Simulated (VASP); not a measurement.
Level of theory: LDA (Ceperley-Alder, Perdew-Zunger), VASP's LDA PAW potentials (set 64) (plane waves; VASP).

VASP input:

KPOINTS:
```
kpoints
0
gamma
15 15 15
```

### INCAR
```
SYSTEM = W
PREC = Accurate
ENCUT = 400
EDIFF = 1E-8
NELM = 100
ALGO = Normal
LREAL = .FALSE.
LASPH = .TRUE.
ISMEAR = 1
SIGMA = 0.1
LMAXMIX = 6
LWAVE = .FALSE.
LCHARG = .FALSE.
IBRION = 1
ISIF = 2
NSW = 30
EDIFFG = -0.001
```

POSCAR:
```
W
1.0
 -1.5815531712   1.5815531712   1.5815531712
  1.5815531712  -1.5815531712   1.5815531712
  1.5815531712   1.5815531712  -1.5815531712
W
1
Cart
  1.5815531712   1.5815531712   1.5815531712
```

POTCAR, in this order: W_sv (LDA.64 set). Program: vasp_std.

Output of the run:

File OSZICAR:
```
       N       E                     dE             d eps       ncg     rms          rms(c)
DAV:   1     0.641497783491E+02    0.64150E+02   -0.67724E+03  2667   0.121E+03
DAV:   2    -0.134355437935E+02   -0.77585E+02   -0.75136E+02  2859   0.296E+02
DAV:   3    -0.147758722910E+02   -0.13403E+01   -0.13294E+01  2998   0.392E+01
DAV:   4    -0.147822314576E+02   -0.63592E-02   -0.63587E-02  2859   0.297E+00
DAV:   5    -0.147822838101E+02   -0.52352E-04   -0.52352E-04  2943   0.264E-01    0.212E+01
DAV:   6    -0.142432640549E+02    0.53902E+00   -0.61040E-01  2808   0.100E+01    0.830E+00
DAV:   7    -0.141016862826E+02    0.14158E+00   -0.29432E-01  2921   0.643E+00    0.556E-01
DAV:   8    -0.140954371648E+02    0.62491E-02   -0.40786E-03  2729   0.950E-01    0.122E-01
DAV:   9    -0.140954420745E+02   -0.49096E-05   -0.51289E-05  2994   0.939E-02    0.594E-02
DAV:  10    -0.140954462607E+02   -0.41863E-05   -0.60060E-06  2858   0.346E-02    0.160E-02
DAV:  11    -0.140954462987E+02   -0.37927E-07   -0.16443E-07  2871   0.408E-03    0.622E-04
DAV:  12    -0.140954462991E+02   -0.44588E-09   -0.21408E-09  1709   0.485E-04
   1 F= -.14095446E+02 E0= -.14095592E+02  d E =-.140954E+02
```

File OUTCAR:
```
------------------------ aborting loop because EDIFF is reached ----------------------------------------
  FORCE on cell =-STRESS in cart. coord.  units (eV):
  Direction    XX          YY          ZZ          XY          YZ          ZX
  --------------------------------------------------------------------------------------
  Total       -0.6317807     -0.6317807     -0.6317807      0.0000000      0.0000000     -0.0000000
  in kB      -63.9684100    -63.9684100    -63.9684100      0.0000000      0.0000000     -0.0000000
  external PRESSURE =     -63.9684100 kB  Pullay stress =       0.0000000 kB
  volume of cell :       15.82
      direct lattice vectors                 reciprocal lattice vectors
    -1.581553171  1.581553171  1.581553171     0.000000000  0.316144920  0.316144920
     1.581553171 -1.581553171  1.581553171     0.316144920  0.000000000  0.316144920
     1.581553171  1.581553171 -1.581553171     0.316144920  0.316144920  0.000000000
 POSITION                                       TOTAL-FORCE (eV/Angst)
 -----------------------------------------------------------------------------------
      0.00000      0.00000      0.00000         0.000000      0.000000     -0.000000
 -----------------------------------------------------------------------------------
    total drift:                                0.000000     -0.000000      0.000000
  FREE ENERGIE OF THE ION-ELECTRON SYSTEM (eV)
  ---------------------------------------------------
  free  energy   TOTEN  =       -14.0954462991 eV

  energy  without entropy=      -14.0958830054  energy(sigma->0) =      -14.09559187

 reached required accuracy - stopping structural energy minimisation
```
(Selected blocks of OUTCAR.)

The compound is W in the bcc structure. This cell is one point of a volume scan, at 1.02 of the reference volume. The start is the result of an earlier pass.
